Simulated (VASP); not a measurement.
Calculation: PBE GGA, VASP's PBE PAW potentials (set 64) (plane waves; VASP).

Input for VASP

### POSCAR
```
CdSe
1
    2.1973759094    -3.8059664664     0.0000000000
    2.1973759094     3.8059664664     0.0000000000
    0.0000000000     0.0000000000     7.1664328704
Cd Se
2 2
Direct
  0.6666670000   0.3333330000   0.5000128515
  0.3333330000   0.6666670000   0.0000128515
  0.6666670000   0.3333330000   0.8759871485
  0.3333330000   0.6666670000   0.3759871485
```

INCAR:
```
! general
SYSTEM  = CdSe
PREC    = Accurate
ENCUT   = 500   ! plane-wave cut-off (eV)
LREAL   = .FALSE.   ! projection in real space or not
LASPH   = .TRUE.

! electronic loop
EDIFF   = 1E-6   ! SCF stop (eV)
NELM    = 100   ! most electronic steps
ALGO    = Normal   ! blocked Davidson
LMAXMIX = 4   ! l cut-off of mixed one-centre charges

! smearing
ISMEAR  = 0   ! Gaussian
SIGMA   = 0.05   ! width (eV)

! functional
GGA     = PE

! ions
IBRION  = 2   ! conjugate gradients
NSW     = 40
ISIF    = 3   ! ions, shape and volume
EDIFFG  = -0.02   ! ionic stop
PSTRESS = 50   ! kbar

! output
LWAVE   = .FALSE.
LCHARG  = .FALSE.
```

KPOINTS:
```
Automatic mesh
0
Gamma
6 6 3
0 0 0
```

POTCAR, in this order: Cd Se (PBE.64 set). Program: vasp_std.

Output of the run:

### OSZICAR
```
       N       E                     dE             d eps       ncg     rms          rms(c)
DAV:   1     0.238377766487E+03    0.23838E+03   -0.16942E+04   616   0.142E+03
DAV:   2     0.186384542664E+01   -0.23651E+03   -0.23188E+03   688   0.339E+02
DAV:   3    -0.116392247922E+02   -0.13503E+02   -0.13460E+02   736   0.811E+01
DAV:   4    -0.117630491659E+02   -0.12382E+00   -0.12377E+00   676   0.770E+00
DAV:   5    -0.117641044499E+02   -0.10553E-02   -0.10552E-02   748   0.656E-01    0.803E+00
DAV:   6    -0.110205402160E+02    0.74356E+00   -0.17044E+00   728   0.124E+01    0.636E+00
DAV:   7    -0.109894532906E+02    0.31087E-01   -0.55256E-01   706   0.407E+00    0.261E+00
DAV:   8    -0.109888524908E+02    0.60080E-03   -0.56781E-02   658   0.261E+00    0.349E-01
DAV:   9    -0.109887124936E+02    0.14000E-03   -0.89997E-03   724   0.117E+00    0.110E-01
DAV:  10    -0.109888756149E+02   -0.16312E-03   -0.96688E-04   664   0.364E-01    0.774E-02
DAV:  11    -0.109890001193E+02   -0.12450E-03   -0.31370E-04   664   0.119E-01    0.234E-02
DAV:  12    -0.109889711495E+02    0.28970E-04   -0.12231E-04   748   0.111E-01    0.720E-03
DAV:  13    -0.109889748151E+02   -0.36656E-05   -0.19529E-05   664   0.243E-02    0.883E-03
DAV:  14    -0.109889743471E+02    0.46799E-06   -0.12317E-06   518   0.647E-03
   1 F= -.72481978E+01 E0= -.72481978E+01  d E =-.724820E+01
       N       E                     dE             d eps       ncg     rms          rms(c)
DAV:   1    -0.177082862813E+02   -0.67193E+01   -0.14430E+02   658   0.123E+02    0.175E+01
DAV:   2    -0.110548136755E+02    0.66535E+01   -0.22981E+01   622   0.692E+01    0.477E+00
DAV:   3    -0.106763554793E+02    0.37846E+00   -0.26032E+00   628   0.115E+01    0.370E+00
DAV:   4    -0.106373880123E+02    0.38967E-01   -0.83338E-02   640   0.251E+00    0.202E+00
DAV:   5    -0.106236390811E+02    0.13749E-01   -0.30132E-02   658   0.105E+00    0.945E-01
DAV:   6    -0.106242483523E+02   -0.60927E-03   -0.57038E-03   670   0.632E-01    0.134E-01
DAV:   7    -0.106243089966E+02   -0.60644E-04   -0.51119E-04   718   0.267E-01    0.469E-02
DAV:   8    -0.106243218859E+02   -0.12889E-04   -0.44619E-05   682   0.455E-02    0.138E-02
DAV:   9    -0.106243221829E+02   -0.29704E-06   -0.53895E-06   584   0.133E-02
   2 F= -.73738079E+01 E0= -.73738079E+01  d E =-.125610E+00
       N       E                     dE             d eps       ncg     rms          rms(c)
DAV:   1    -0.115986551994E+02   -0.97433E+00   -0.17237E+01   652   0.472E+01    0.719E+00
DAV:   2    -0.109335281022E+02    0.66513E+00   -0.17272E+00   622   0.176E+01    0.258E+00
DAV:   3    -0.108582864510E+02    0.75242E-01   -0.18397E-01   670   0.395E+00    0.234E+00
DAV:   4    -0.108424066869E+02    0.15880E-01   -0.22367E-02   616   0.877E-01    0.479E-01
DAV:   5    -0.108408829035E+02    0.15238E-02   -0.56250E-03   736   0.860E-01    0.874E-02
DAV:   6    -0.108409372305E+02   -0.54327E-04   -0.67860E-04   640   0.210E-01    0.399E-02
DAV:   7    -0.108409502708E+02   -0.13040E-04   -0.14144E-05   706   0.244E-02    0.162E-02
DAV:   8    -0.108409538894E+02   -0.36186E-05   -0.55807E-06   630   0.193E-02    0.360E-03
DAV:   9    -0.108409546936E+02   -0.80423E-06   -0.86129E-07   486   0.717E-03
   3 F= -.74288167E+01 E0= -.74288167E+01  d E =-.180619E+00
```

OUTCAR:
```
------------------------ aborting loop because EDIFF is reached ----------------------------------------
  FORCE on cell =-STRESS in cart. coord.  units (eV):
  Direction    XX          YY          ZZ          XY          YZ          ZX
  --------------------------------------------------------------------------------------
  Total        3.3926715      3.3926711      3.4100968      0.0000000      0.0000000      0.0000000
  in kB       49.7147470     49.7147404     49.9700890      0.0000000      0.0000000      0.0000000
  external PRESSURE =      -0.2001412 kB  Pullay stress =      50.0000000 kB
  volume of cell :      109.34
      direct lattice vectors                 reciprocal lattice vectors
     2.130935252 -3.690887880  0.000000000     0.234638758 -0.135468759 -0.000000000
     2.130935252  3.690887880 -0.000000000     0.234638758  0.135468759 -0.000000000
     0.000000000  0.000000000  6.950820300     0.000000000  0.000000000  0.143867912
  FREE ENERGIE OF THE ION-ELECTRON SYSTEM (eV)
  ---------------------------------------------------
  free  energy   TOTEN  =       -10.8409546936 eV

  energy  without entropy=      -10.8409546936  energy(sigma->0) =      -10.84095469
  enthalpy is  TOTEN    =        -7.4288167117 eV   P V=        3.4121379819

 reached required accuracy - stopping structural energy minimisation
```
(Selected blocks of OUTCAR.)

**CONTCAR**
```
CdSe
   1.00000000000000
     2.1309352522879665   -3.6908878804485510    0.0000000000000000
     2.1309352522879665    3.6908878804485510   -0.0000000000000000
     0.0000000000000000    0.0000000000000000    6.9508202995884529
  Cd              Se
     2     2
Direct
     0.6666669999999968    0.3333330000000032    0.5000209816764626
     0.3333330000000032    0.6666669999999968    0.0000209816764625
     0.6666669999999968    0.3333330000000032    0.8759790183235422
     0.3333330000000032    0.6666669999999968    0.3759790183235422
```

Energy and stress use the plane-wave basis of the starting cell.

The compound is CdSe in the wurtzite structure. This run relaxes it under an external pressure of 5 GPa. Symmetry was kept, so distortions that lower it aren't found.
